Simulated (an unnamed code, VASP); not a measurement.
## MgO in two plane-wave programs

Wanted: the spread between two codes on one cell, functional and k mesh. The cell is taken from a series of runs on this material, whose earlier steps may have relaxed, scaled, displaced or heated it; both programs get it as it stands.

Program: the unnamed code. Level of theory: plane waves, with VASP 6.6.1 beside it; HSE06. Results are calculated unless marked as measured.

## Step 1: Starting point

The structure is cubic, space group Fm-3m (No. 225). Conventional cell: a = 4.158 Å, b = 4.158 Å, c = 4.158 Å, α = 90.00°, β = 90.00°, γ = 90.00°. Mg has 6 O at 2.08 Å nearest. Nearest to O lie 6 Mg at 2.08 Å. Farther neighbours and most contacts between anions are not listed.

## Step 2: VASP: single point, HSE06

With cell and atoms fixed, the geometry can't cause a difference; cores, projectors, grids and the points listed under the comparison can.

Lines of VASP's logs that name or quote its potential files are left out.

The run reads the wave functions of an earlier VASP run, which isn't shown here.

The input, INCAR:

```
SYSTEM = MgO
PREC = Accurate
ENCUT = 520
EDIFF = 1E-06
NELM = 100
ISMEAR = -1
SIGMA = 0.02
LREAL = .FALSE.
ALGO = Normal
LHFCALC = .TRUE.
AEXX = 0.25
GGA = PE
HFSCREEN = 0.208
LASPH = .TRUE.
NBANDS = 10
PRECFOCK = Fast
LORBIT = 11
LWAVE = .FALSE.
LCHARG = .FALSE.
KPAR = 8
ISIF = 2
```

The input, POSCAR:

```
MgO
1.0
    0.0000000000      2.0790747625      2.0790747625
    2.0790747625      0.0000000000      2.0790747625
    2.0790747625      2.0790747625      0.0000000000
Mg O
1 1
Direct
    0.0000000000      0.0000000000      0.0000000000
    0.5000000000      0.5000000000      0.5000000000
```

The input, KPOINTS:

```
Automatic mesh
0
Gamma
8 8 8
0 0 0
```

Potentials, in the order of the species: Mg and O (PBE family, release 64).

Launch:

```console
> mpirun -np 8 vasp_std
```

Numbers of over 12 decimals in the logs are rounded to 6 here.

What it wrote:

```text
[banner, memory and clock lines left out]
running    8 mpi-ranks, on    1 nodes
 distrk:  each k-point on    1 cores,    8 groups
 distr:  one band on    1 cores,    1 groups

 POSCAR found type information on POSCAR MgO
 POSCAR found :  2 types and       2 ions
|                                                                             |
|           W    W    AA    RRRRR   N    N  II  N    N   GGGG   !!!           |
|           W    W   A  A   R    R  NN   N  II  NN   N  G    G  !!!           |
|           W    W  A    A  R    R  N N  N  II  N N  N  G       !!!           |
|           W WW W  AAAAAA  RRRRR   N  N N  II  N  N N  G  GGG   !            |
|           WW  WW  A    A  R   R   N   NN  II  N   NN  G    G                |
|           W    W  A    A  R    R  N    N  II  N    N   GGGG   !!!           |
|                                                                             |
|     For optimal performance we recommend to set                             |
|       NCORE = 2 up to number-of-cores-per-socket                            |
|     NCORE specifies how many cores store one orbital (NPAR=cpu/NCORE).      |
|     This setting can greatly improve the performance of VASP for DFT.       |
|     The default, NCORE=1 might be grossly inefficient on modern             |
|     multi-core architectures or massively parallel machines. Do your        |
|     Unfortunately you need to use the default for GW and RPA                |
|     calculations (for HF NCORE is supported but not extensively tested      |
|     yet).                                                                   |
|                                                                             |

 LDA part: xc-table for (Slater+PW92), standard interpolation
 found WAVECAR, reading the header
 POSCAR, INCAR and KPOINTS ok, starting setup
 FFT: planning ... GRIDC
 FFT: planning ... GRID_SOFT
 FFT: planning ... GRID
 reading WAVECAR
 the WAVECAR file was read successfully
 initial charge from wavefunction
 entering main loop
       N       E                     dE             d eps       ncg     rms          rms(c)
DAV:   1    -0.141999890927E+02   -0.14200E+02   -0.32788E-01   580   0.404E+00    0.284E-01
DAV:   2    -0.142013217593E+02   -0.13327E-02   -0.22401E-03   622   0.417E-01    0.198E-01
DAV:   3    -0.142008955047E+02    0.42625E-03   -0.33865E-04   616   0.119E-01    0.126E-01
DAV:   4    -0.142007630688E+02    0.13244E-03   -0.53479E-05   604   0.707E-02    0.763E-02
DAV:   5    -0.142007160339E+02    0.47035E-04   -0.16062E-05   598   0.501E-02    0.438E-02
DAV:   6    -0.142007007432E+02    0.15291E-04   -0.58171E-06   604   0.295E-02    0.252E-02
DAV:   7    -0.142006955387E+02    0.52045E-05   -0.20721E-06   592   0.167E-02    0.148E-02
DAV:   8    -0.142006939103E+02    0.16284E-05   -0.76600E-07   308   0.976E-03    0.887E-03
DAV:   9    -0.142006934359E+02    0.47439E-06   -0.30897E-07   308   0.681E-03
   1 F= -.14200693E+02 E0= -.14200693E+02  d E =-.668224E-11
```

Hardware: 8 MPI ranks of Intel Xeon Platinum 8375C at 2.90GHz (Ice Lake), shared host.

From OUTCAR (step 2):

```text
ion  position               nearest neighbor table
   1  0.000  0.000  0.000-   2 2.08   2 2.08   2 2.08   2 2.08   2 2.08   2 2.08
   2  0.500  0.500  0.500-   1 2.08   1 2.08   1 2.08   1 2.08   1 2.08   1 2.08

  LATTYP: Found a face centered cubic cell.
 ALAT       =     4.1581495250

 Subroutine GETGRP returns: Found 48 space group operations
 (whereof 48 operations were pure point group operations)

The static configuration has the point symmetry O_h .

 Found     29 irreducible k-points:

   k-points           NKPTS =     29   k-points in BZ     NKDIM =    512   number of bands    NBANDS=     10

   dimension x,y,z NGX =    24 NGY =   24 NGZ =   24
   dimension x,y,z NGXF=    48 NGYF=   48 NGZF=   48

   ENCUT  =  520.0 eV  38.22 Ry    6.18 a.u.   5.47  5.47  5.47*2*pi/ulx,y,z

   NELECT =       8.0000    total number of electrons

 k-points in reciprocal lattice and weights: Automatic mesh
   0.00000000  0.00000000  0.00000000       0.002
   0.12500000  0.00000000  0.00000000       0.016
   0.25000000  0.00000000  0.00000000       0.016
   0.37500000  0.00000000  0.00000000       0.016
   0.50000000  0.00000000  0.00000000       0.008
   0.12500000  0.12500000  0.00000000       0.012
   0.25000000  0.12500000  0.00000000       0.047
   0.37500000  0.12500000  0.00000000       0.047
   0.50000000  0.12500000  0.00000000       0.047
[...]
-0.37500000  0.50000000  0.12500000       0.023
  -0.25000000  0.50000000  0.25000000       0.012

  exchange ACFDT corr.  =         0.00000000  see jH, gK, PRB 81, 115126

 average (electrostatic) potential at core
       1 -30.3491       2 -63.1408

 E-fermi :   2.6307

 k-point     1 :       0.0000    0.0000    0.0000
  band No.  band energies     occupation
      1     -16.8092      2.00000
      2       2.2216      2.00000
      3       2.2216      2.00000
      4       2.2216      2.00000
      5       9.0796      0.00000
      6      20.2147      0.00000
      7      20.2147      0.00000
      8      20.2147      0.00000
      9      24.2520      0.00000
    ...

 k-point     2 :       0.1250    0.0000    0.0000
  band No.  band energies     occupation
      1     -16.6253      2.00000
      2       1.2262      2.00000
      3       2.1018      2.00000
      4       2.1018      2.00000
      5      10.0091      0.00000
      6      18.4978      0.00000
      7      20.6191      0.00000
      8      20.6191      0.00000
      9      25.3237      0.00000
    ...

 k-point     3 :       0.2500    0.0000    0.0000
  band No.  band energies     occupation
      1     -16.1475      2.00000
      2      -0.6640      2.00000
      3       1.8257      2.00000
      4       1.8257      2.00000
      5      11.5077      0.00000
      6      17.0488      0.00000
      7      21.2300      0.00000
      8      21.2300      0.00000
      9      24.9458      0.00000
    ...

  Total        0.5942406      0.5942406      0.5942406      0.0000000     -0.0000000     -0.0000000
  in kB       52.9703204     52.9703204     52.9703204      0.0000000     -0.0000000     -0.0000000
  external PRESSURE =      52.9703204 kB  Pullay stress =       0.0000000 kB

  energy-cutoff  :      520.00
  volume of cell :       17.97
      direct lattice vectors                 reciprocal lattice vectors
     0.000000000  2.079074762  2.079074762    -0.240491592  0.240491592  0.240491592
     2.079074762  0.000000000  2.079074762     0.240491592 -0.240491592  0.240491592
     2.079074762  2.079074762  0.000000000     0.240491592  0.240491592 -0.240491592

 POSITION                                       TOTAL-FORCE (eV/Angst)
 -----------------------------------------------------------------------------------
      0.00000      0.00000      0.00000         0.000000     -0.000000      0.000000
      2.07907      2.07907      2.07907        -0.000000      0.000000     -0.000000
 -----------------------------------------------------------------------------------
    total drift:                                0.000275      0.000382      0.000382

  FREE ENERGIE OF THE ION-ELECTRON SYSTEM (eV)
  ---------------------------------------------------
  free  energy   TOTEN  =       -14.2006934359 eV

  energy  without entropy=      -14.2006934359  energy(sigma->0) =      -14.20069344

 total charge
# of ion       s       p       d       tot
------------------------------------------
    1        0.150   0.190   0.085   0.426
    2        1.547   3.608   0.000   5.155
--------------------------------------------------
tot          1.697   3.798   0.085   5.580

[... 3 further parts left out ...]
```

The run ends at a pressure of 5.30 GPa.

## Step 3: unnamed code: single point, HSE06

The unnamed code runs on its PAW soft_1 files.

The same cell, functional, mesh and smearing now go to the unnamed code.

The input, input.yaml:

```yaml
crystal:
  lattice:
    - [0.0, 2.0790747625, 2.0790747625]
    - [2.0790747625, 0.0, 2.0790747625]
    - [2.0790747625, 2.0790747625, 0.0]
  atoms:
    - { symbol: Mg, position: [0.0, 0.0, 0.0] }
    - { symbol: O, position: [0.5, 0.5, 0.5] }
kpoints:
  mp_grid: { grid: [8, 8, 8] }
scf:
  occupations: { method: fermi_dirac, width: 0.02 }
hamiltonian:
  xc: hse06
  pseudopotentials: { kind: paw, paw: { folder: soft_1 } }
basis:
  ecutwfc: 600
output:
  forces: true
  stress: true
```

Launch:

```console
> dft run input.yaml --threads 8 --pin off --max-ram 18432MiB --backend cpu --events-out ev --progress --plain --runs-dir out
```

What it wrote:

```text
Warning: output.stress: scf.convergence.dr2_threshold = 1e-7 eV (the SCF's general default) is looser than the 2e-10 eV advised for a printed stress (1e-10 eV for each atom of the cell: 2). What an SCF threshold leaves in a stress goes as its square root, and in the free energy as the threshold itself, and one threshold admits the most on a small cell: [figures from the program's tests cut] Set scf.convergence.dr2_threshold to 2e-10 eV or tighter. The threshold is an SCF's pass mark: one that does not reach it within its budget of iterations ends unconverged, or closes short of it on a stop that the run arms, and scf.convergence.dr2_threshold's page says what that costs each kind of run
Warning: output.stress: scf.exx.energy_threshold = 1e-6 eV is looser than the 2e-8 eV advised for a stress under a hybrid functional (1e-8 eV for each atom of the cell: 2). Every SCF of the exchange loop can meet its threshold on dr2 while the loop round them stops early: no threshold on dr2 bounds what that leaves in the stress. Set scf.exx.energy_threshold to 2e-8 eV or tighter. The threshold is the loop's pass mark: a loop that does not reach it within its budget of cycles ends unconverged, and scf.exx.energy_threshold's page has the law
Engine: dft, aarch64-unknown-linux-gnu
Pseudopotentials: kind: paw
Pseudopotential: Mg, paw, valence charge 10, recommended cutoff 420 eV (normal), soft_1/Mg.paw
Pseudopotential: O, paw, valence charge 6, recommended cutoff 420 eV (normal), soft_1/O.paw
Functional definition: HSE06
  parameter a = 0.25
  parameter omega = 0.11/bohr
  exchange = pbe_x - a*pbe_x_sr(omega) + a*exact_x_sr(omega)
  correlation = pbe_c
Crystal: 2 atoms, lattice volume = 17.974 Å³
Basis set: ecut = 600 eV, 609 PW (Γ), exchange–correlation on 48×48×48 points (8 copies of the dense FFT grid, shifted against one another)
Bands: 12, of which v1, the nominal top of the filled ones, is band 8 counted from 1 (7 counted from 0)
Symmetry: 48 space group operations
Space group: Fm-3m (ITA 225), of the structure as read, at distance tolerance 2.6e-5 Å
k-points: 29 of 512
Non-local potential: Mg, projectors of the file, l = 0: 3, l = 1: 2, l = 2: 1
Non-local potential: O, projectors of the file, l = 0: 2, l = 1: 2, l = 2: 1
PAW form: soft (Blöchl's): semilocal exchange-correlation on the pseudo side does not see the compensation charge
PAW frozen core: Mg, regenerated for the run's functional, and the local potential with it (the file was generated under x = pbe(κ = 0.804, μ = 0.219515), c = pbe(β = 0.066725))
PAW frozen core: O, regenerated for the run's functional, and the local potential with it (the file was generated under x = pbe(κ = 0.804, μ = 0.219515), c = pbe(β = 0.066725))
PAW one-centre angular grid: Mg, 110 points (default); XC on 96 Gauss nodes
PAW one-centre angular grid: O, 110 points (default); XC on 96 Gauss nodes
Initial density: superposition of atomic densities (chi_scale 0.1, normalization cell, long waves kept (reshape's long-wave potential 0.00 eV rms))
Initial wavefunctions: pseudopotential atomic-orbital guess
Functional: x = pbe(κ = 0.804, μ = 0.219515), c = pbe(β = 0.066725), warm-up for x = pbe(κ = 0.804, μ = 0.219515) + 0.25 (exact − pbe) at short range (hse, ω = 0.207870 Å⁻¹), c = pbe(β = 0.066725); HSE06 as pw.x's `hse` composes it (authors' and Libxc's form: `xc: wpbeh`)
SCF iter   1: F=—  HF=-2494.048996 eV  |F-HF|=—  |Δ(HF+E_count)|=         —  Δρ=7.20e-2  dr2=5.03e-1  ethr=1.00e-1  ⟨swp⟩=6.0  Hψ=1159  notcnv=0
preconditioner: auto → none  [insulator: Δε(μ)=4.813 eV  Ē_g=18.862 eV  σ=0.020 eV  W_gap=1.00  n_scr=8 (ndim 8)  ℏωp=24.8 eV  f_vac=0.000  D(μ)=0.00/eV (n_scr^D=0)]
SCF iter   2: F=—  HF=-2494.051063 eV  |F-HF|=—  |Δ(HF+E_count)|=   2.07e-3  Δρ=2.89e-2  dr2=9.41e-2  ethr=3.14e-3  ⟨swp⟩=3.2  Hψ=857  notcnv=0  defer=2
iter 3 solved again at ethr=2.60e-5 eV; its pass at ethr=5.88e-4 eV (dr2=4.16e-3 eV) is discarded
SCF iter   3: F=—  HF=-2494.100782 eV  |F-HF|=—  |Δ(HF+E_count)|=   4.97e-2  Δρ=5.60e-3  dr2=4.16e-3  ethr=2.60e-5  ⟨swp⟩=2.9  Hψ=1507  notcnv=0  defer=6
SCF iter   4: F=-2494.103961 eV  HF=-2494.103967 eV  |F-HF|=5.46e-6  |Δ(HF+E_count)|=   3.19e-3  Δρ=5.85e-4  dr2=4.16e-5  ethr=2.60e-5  ⟨swp⟩=3.1  Hψ=832  notcnv=0  defer=3
SCF 1 stopped early in 4 iterations: F = -2494.103961 eV  dr2 = 4.16e-5
  greatest PAW one-centre occupation: 1.000 electrons in one spin orbital (limit 2), on the Mg atom at site 0 (counted from 0), in its partial waves of l = 0
Initial density: handed on by an earlier stage of this run
Initial wavefunctions: those handed on with the density
Functional: x = pbe(κ = 0.804, μ = 0.219515) + 0.25 (exact − pbe) at short range (hse, ω = 0.207870 Å⁻¹), c = pbe(β = 0.066725); HSE06 as pw.x's `hse` composes it (authors' and Libxc's form: `xc: wpbeh`)
Exchange kernel: α = 0.2500, screened, ω = 0.2079 Å⁻¹, Wigner–Seitz truncation, v(0) = 1046.5339 eV·Å³, q-mesh 8×8×8, nearest image of the exchange supercell L = 23.52 Å, pair-density grid 15×15×15, without the augmentation charges, whose exchange is taken in its separable form by FFT convolution over the k-point mesh (sized by the pseudopotential files, 20×20×20 at the most), smooth part of the exact exchange by density-matrix convolution
Frozen-core exchange: fock
SCF iter   1: F=—  HF=-2494.341260 eV  |F-HF|=—  |Δ(HF+E_count)|=         —  Δρ=8.77e-3  dr2=6.45e-3  ethr=2.60e-6  ⟨swp⟩=5.4  Hψ=1500  notcnv=0
preconditioner: auto → none  [insulator: Δε(μ)=6.871 eV  Ē_g=21.548 eV  σ=0.020 eV  W_gap=1.00  n_scr=8 (ndim 8)  ℏωp=24.8 eV  f_vac=0.000  D(μ)=0.00/eV (n_scr^D=0)]
SCF iter   2: F=—  HF=-2494.338667 eV  |F-HF|=—  |Δ(HF+E_count)|=   2.59e-3  Δρ=3.39e-3  dr2=9.66e-4  ethr=2.60e-6  ⟨swp⟩=3.0  Hψ=930  notcnv=0
SCF iter   3: F=—  HF=-2494.341413 eV  |F-HF|=—  |Δ(HF+E_count)|=   2.75e-3  Δρ=1.34e-3  dr2=3.53e-4  ethr=2.60e-6  ⟨swp⟩=3.1  Hψ=734  notcnv=0
SCF iter   4: F=—  HF=-2494.341329 eV  |F-HF|=—  |Δ(HF+E_count)|=   8.40e-5  Δρ=4.45e-4  dr2=4.19e-5  ethr=2.13e-6  ⟨swp⟩=3.0  Hψ=743  notcnv=0
SCF iter   5: F=-2494.341320 eV  HF=-2494.341320 eV  |F-HF|=5.45e-7  |Δ(HF+E_count)|=   8.34e-6  Δρ=7.22e-5  dr2=3.10e-6  ethr=1.85e-7  ⟨swp⟩=3.0  Hψ=648  notcnv=0
SCF 2 stopped early in 5 iterations: F = -2494.341320 eV  dr2 = 3.10e-6
hybrid outer 1: dexx = +3.328e-3 eV, tail = 3.78e-5 eV
Exchange kernel: α = 0.2500, screened, ω = 0.2079 Å⁻¹, Wigner–Seitz truncation, v(0) = 1046.5339 eV·Å³, q-mesh 8×8×8, nearest image of the exchange supercell L = 23.52 Å, pair-density grid 15×15×15, without the augmentation charges, whose exchange is taken in its separable form by FFT convolution over the k-point mesh (sized by the pseudopotential files, 20×20×20 at the most), smooth part of the exact exchange by density-matrix convolution
Frozen-core exchange: fock
SCF iter   1: F=—  HF=-2494.341300 eV  |F-HF|=—  |Δ(HF+E_count)|=         —  Δρ=1.06e-4  dr2=2.53e-6  ethr=1.18e-6  ⟨swp⟩=3.0  Hψ=739  notcnv=0
preconditioner: auto → none  [insulator: Δε(μ)=6.908 eV  Ē_g=21.543 eV  σ=0.020 eV  W_gap=1.00  n_scr=8 (ndim 8)  ℏωp=24.8 eV  f_vac=0.000  D(μ)=0.00/eV (n_scr^D=0)]
SCF iter   2: F=—  HF=-2494.341299 eV  |F-HF|=—  |Δ(HF+E_count)|=   7.14e-7  Δρ=2.41e-5  dr2=1.10e-7  ethr=1.24e-8  ⟨swp⟩=3.0  Hψ=721  notcnv=0
SCF iter   3: F=—  HF=-2494.341300 eV  |F-HF|=—  |Δ(HF+E_count)|=   3.13e-7  Δρ=1.40e-5  dr2=3.93e-8  ethr=3.09e-10  ⟨swp⟩=3.8  Hψ=922  notcnv=0
SCF iter   4: F=-2494.341300 eV  HF=-2494.341300 eV  |F-HF|=9.48e-10  |Δ(HF+E_count)|=   1.08e-8  Δρ=3.35e-6  dr2=1.14e-9  ethr=2.17e-10  ⟨swp⟩=3.0  Hψ=690  notcnv=0
SCF 3 converged in 4 iterations: F = -2494.341300 eV  dr2 = 1.14e-9
  Residual-converged pass: ⟨swp⟩=3.1  Hψ=729  notcnv=0  max |occ|·‖R‖ = 2.4e-6 eV (tolerance 2.4e-6 eV)  dr2=1.16e-9  dr2_onsite=1.36e-10  max |Δocc| = 0.0e0
hybrid outer 2: dexx = +3.183e-7 eV, tail = 1.08e-8 eV, Δε = 2.06e-3 eV (about 6.53e-5 eV left of the loop's levels)
hybrid SCF converged: 2 outer / 9 inner (+4 warm-up), last move |dexx| = 3.18e-7 eV, tail = 1.08e-8 eV
Stability not checked: this state was not tested for a lower state beside it, because the functional holds exact exchange (a hybrid, or Hartree-Fock), whose exchange loop this test does not read (fock_operator; see scf.lower_state_search)
Free energy (F): -2494.341300 eV
Frozen-core exchange: fock
Harris-Foulkes:  -2494.341300 eV  (|F-HF|=9.48e-10)
Internal energy: -2494.341300 eV  (E = F + TS)
E sigma→0 (E₀):  -2494.341300 eV
Fermi energy:    10.737266 eV
--- Per-component energies (eV) ---
  E_band       = -333.071317
  E_kinetic    = 245.735451
  E_local      = -1668.683297  (includes V_loc(G=0)·N_el)
  E_nonlocal   = 244.959782
  E_hartree    = 554.135146
  E_xc         = -81.508077
  E_vxc        = -103.475918  (∫ρ·V_xc dr)
  E_exx        = -71.640264  (= α·E_x^exact, valence–valence)
  E_paw        = -411.194725  (= ΣΔE_a)
  E_vpaw       = -16.597849  (= ΣTr[D̂ρ^β])
  E_aug_tail   = 0.000199  (compensation charges beyond the density's cutoff)
  E_ewald      = -1306.083972
  E_core_change = -0.061541  (= ΣΔE_core)
  E_smearing   = -0.000000  (= −TS)
  E_closure    = -0.000001  (closes the sum)
  Σ components = -2494.341300   (vs F -2494.341300, Δ=0.00e0)
--- Forces (eV/Å), atoms counted from 1 ---
  atom   1  Mg    -0.00000000    -0.00000000    -0.00000000
  atom   2  O      0.00000000    -0.00000000    -0.00000000
  max |Σ_I F_I| component: 1.48e-29 eV/Å
--- Stress (GPa, compression-positive) ---
        5.590901       0.000000      -0.000000
        0.000000       5.590901       0.000000
       -0.000000       0.000000       5.590901
  P = ⅓ Tr σ = 5.5909 GPa (55.909 kbar)
--- Band table (eV; the first three rows and the last of 29) ---
  k-point 0: bands = ["-69.1884", "-34.0550", "-34.0550", "-34.0550", "-11.7411", "7.2726", "7.2726", "7.2726", "14.1797", "25.2896"]
  k-point 1: bands = ["-69.1868", "-34.0702", "-34.0563", "-34.0563", "-11.5508", "6.2838", "7.1538", "7.1538", "15.1043", "23.5601"]
  k-point 2: bands = ["-69.1831", "-34.1065", "-34.0594", "-34.0594", "-11.0570", "4.4014", "6.8799", "6.8799", "16.5984", "22.1117"]
  k-point 28: bands = ["-69.1742", "-34.1144", "-34.1144", "-34.0905", "-9.9323", "4.0040", "4.0040", "5.3113", "21.2307", "21.2307"]
  guard bands above this table: 2 of the run's 12 bands. The solve was not asked for them (output.publish_guard_bands: true or output.eigenvalues: true publishes all)
```

Together with a second run for the bands (not shown), it took 2.4 min on 8 threads of Arm Neoverse V1, shared host.

The run ends at a pressure of 5.59 GPa.

## Step 4: Comparison

Known differences besides the potentials themselves: exact exchange at q = 0 is treated differently, which shows on coarse meshes; VASP keeps PBE cores, the unnamed code makes them for the functional; the data sets hold 16 valence electrons in the unnamed code (on its PAW soft_1 files) and 8 in VASP; the cutoff is 600 eV in the unnamed code and 520 eV in VASP; VASP takes a coarser grid for exact exchange (PRECFOCK = Fast). Total energies have different zeros and are not compared.

The two programs side by side:

```
              quantity  unnamed  VASP  difference
        pressure (GPa)    5.59   5.30       +0.29
gap on the k mesh (eV)   6.907  6.858      +0.049
```

A gap on the mesh is an upper bound, since the band edges may lie between its points.

## Step 5: What came out

```yaml
difference_in_gap_on_the_k_mesh_single_point_hse06: 0.049 eV
```

**Reading.** The difference in gap on the k mesh is 0.049 eV (single point, HSE06), within the 0.08 eV picked in this series as the mark of a large difference. The data sets hold unlike numbers of valence electrons (16 in the unnamed code and 8 in VASP), so part of the differences may come from the potentials. Such differences can come from data sets, numerical settings and the points named under the comparisons, not from the functional's error against experiment.

[Lines on the potential files, build, host, timing and source positions are cut from VASP's logs without a mark.]

[Logs are printed without paths, hosts, clocks, repeated set-up lines and the standing remarks that a program may print on its own settings, such as how far it seeks lower states.]

[Hosts, paths, dates, database ids (printed as entryN), source tags and the programs' standing remarks are cut or masked in the printed files.]

[VASP runs that did not converge can be left out without a line of their own.]
